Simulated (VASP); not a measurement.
Computed with PBE GGA, VASP's PBE PAW potentials (set 64) (plane waves; VASP).

VASP ran on this input.

**KPOINTS**
```
K-points
0
G
 1 1 1
```

### POSCAR
```
C62Si
14.293110
  0.5000000111   0.0000000000   0.0000000000
  0.0000000000   0.5000000111   0.0000000000
  0.0000000000   0.0000000000   0.5000000111
C Si
62 1
Cart
  0.2485345062   0.4998318750   0.0001696766
  0.3105264546   0.0651908148   0.0655317001
  0.3736386350   0.1261421328   0.0025445166
  0.4345899598   0.1892691680   0.0655246418
  0.3736355336   0.0022044060   0.1264878389
  0.4345798098   0.0652089987   0.1895997238
  0.4975810288   0.0022018928   0.0025586111
  0.0594094305   0.0631794109   0.0635247410
  0.1229762976   0.1243891420   0.4992961795
  0.1843681244   0.1872369965   0.0610580496
  0.2499756341   0.2497941886   0.4997424685
  0.3125451014   0.3154236460   0.0610534940
  0.3754023768   0.3768152397   0.4992996932
  0.4366051182   0.4403733874   0.0635235812
  0.1229786994   0.4989675892   0.1247270363
  0.1843720508   0.0607231389   0.1875811318
  0.2419156911   0.1242895294   0.1246143975
  0.3754989225   0.2578842521   0.1246089343
  0.4390537481   0.3154221280   0.1875785342
  0.2499872582   0.4994078847   0.2501399365
  0.3125505168   0.0607182791   0.3157575278
  0.3754980410   0.1242918127   0.2582128151
  0.4390647676   0.1872370013   0.3157682440
  0.3753960356   0.4989546596   0.3771481873
  0.4366122289   0.0631686418   0.4407123341
  0.4999589649   0.2512373807   0.0001723359
  0.0609228120   0.3134807314   0.0613885496
  0.1250881043   0.3746927696   0.4978222991
  0.1863044913   0.4388611374   0.0613890320
  0.4975792381   0.1261573258   0.1264830278
  0.0614500735   0.1880470278   0.1883756247
  0.1227186633   0.2505540588   0.1227280080
  0.1862740505   0.3135104189   0.1802901105
  0.2492335899   0.3770659133   0.1227267549
  0.3117496136   0.4383325467   0.1883831375
  0.4999609735   0.4998360384   0.2515658806
  0.0609243759   0.0610584273   0.3138115233
  0.1227192873   0.1224075598   0.2508835248
  0.1862734022   0.1799514115   0.3138510687
  0.3198329584   0.3135099697   0.3138567294
  0.3773896718   0.3770642978   0.2508838879
  0.4387364999   0.4388610877   0.3138121006
  0.1250823495   0.4974751798   0.3750333318
  0.1863027128   0.0610560082   0.4391842870
  0.2492315439   0.1223989240   0.3774078148
  0.3117479823   0.1880263531   0.4386660260
  0.3773876623   0.2505510158   0.3774182493
  0.4387306846   0.3134883498   0.4391939090
  0.0008338273   0.3768099009   0.1247243088
  0.0617707341   0.4380209886   0.1869270868
  0.0003771932   0.2497941137   0.2501342100
  0.0641821625   0.3116908781   0.3120195877
  0.1271974384   0.3725850360   0.2489307616
  0.1880961968   0.4355978070   0.3120262980
  0.0008321615   0.1243861362   0.3771467712
  0.0617623181   0.1865837751   0.4383473051
  0.1271951171   0.2485905901   0.3729326964
  0.1880962330   0.3116892050   0.4359325552
  0.2511878300   0.3725840659   0.3729341437
  0.3132019511   0.4380167551   0.4383510007
  0.0023123195   0.3747015352   0.3750374655
  0.0641093922   0.4356766474   0.4360083920
  0.2810212972   0.2187842903   0.2191040610
```

### INCAR
```
SYSTEM=C62Si
PREC=Normal; ENCUT=400; LREAL=Auto
LASPH=.TRUE.; ISYM=0; NELECT=253.0
EDIFF=1E-6; NELM=100; NELMIN=4
ALGO=Fast
ISMEAR=0; SIGMA=0.05
GGA=PE
ISPIN=2; MAGMOM=63*0.0476; NUPDOWN=3
LWAVE=.TRUE.; LCHARG=.FALSE.; LORBIT=11
LHYPERFINE=.TRUE.
```

POTCAR, in this order: C Si (PBE.64 set). Program: vasp_gam. Read from the step before: WAVECAR.

At this cut-off the stress carries a Pulay error, which pulls relaxed volumes low. The cell is charged, with a uniform compensating background, so its energy and pressure carry a spurious part. NUPDOWN holds this negative silicon-vacancy centre in diamond in a high-spin quartet, far above its doublet ground state: the centre's own levels hold only two of the three unpaired electrons, and the third sits in a spread-out level like the conduction band's. The supercell is sampled at Γ alone, which is coarse: total energies, pressure and levels can be off, energies of defects by several tenths of an eV.

Q: Estimate the energy per atom (σ→0), pressure.

A: 
```json
{
 "energy per atom (σ→0)": "-8.655 eV/atom",
 "pressure": "8.98 GPa"
}
```

### OSZICAR
```
       N       E                     dE             d eps       ncg     rms          rms(c)
DAV:   1    -0.545242897105E+03   -0.54524E+03   -0.74884E-06   696   0.676E-03    0.250E-03
RMM:   2    -0.545242896888E+03    0.21705E-06   -0.13272E-06   433   0.273E-03    0.111E-03
RMM:   3    -0.545242896910E+03   -0.21200E-07   -0.38594E-07   434   0.138E-03    0.543E-04
RMM:   4    -0.545242896910E+03   -0.13279E-09   -0.51473E-08   250   0.610E-04
   1 F= -.54524290E+03 E0= -.54524290E+03  d E =-.135087E-05  mag=     3.0000
```

The cell is a supercell with a defect, built from C (diamond): Si_C-vac_C, charge -1.
